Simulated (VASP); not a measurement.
# CuBr (zinc blende): computed properties

Computed with PBEsol GGA, VASP's PBE PAW potentials (set 64) (plane waves; VASP 6.6.1).

```json
{
 "space_group": "F-43m (216)",
 "cell": "a = b = c = 5.5822 Å, α = β = γ = 90.00°",
 "volume_per_atom": "21.74 Å³/atom",
 "band gap (over mesh and band path)": "0.44 eV",
 "smallest direct gap (over mesh and band path)": "0.44 eV",
 "band_edge_character": "direct, Γ to Γ",
 "density": "5.48 g/cm³",
 "optical Γ-point spectrum": "147 (×3) cm⁻¹"
}
```

```yaml
crystal:
  lattice:
    - [0.00000, 2.79111, 2.79111]
    - [2.79111, 0.00000, 2.79111]
    - [2.79111, 2.79111, 0.00000]
  atoms:
    - { symbol: Cu, position: [0.00000, 0.00000, 0.00000] }
    - { symbol: Br, position: [0.25000, 0.25000, 0.25000] }
```

The compound is CuBr in the zinc blende structure. It was relaxed first, which changed the volume by -6 %. Symmetry was kept, so distortions that lower it aren't found.
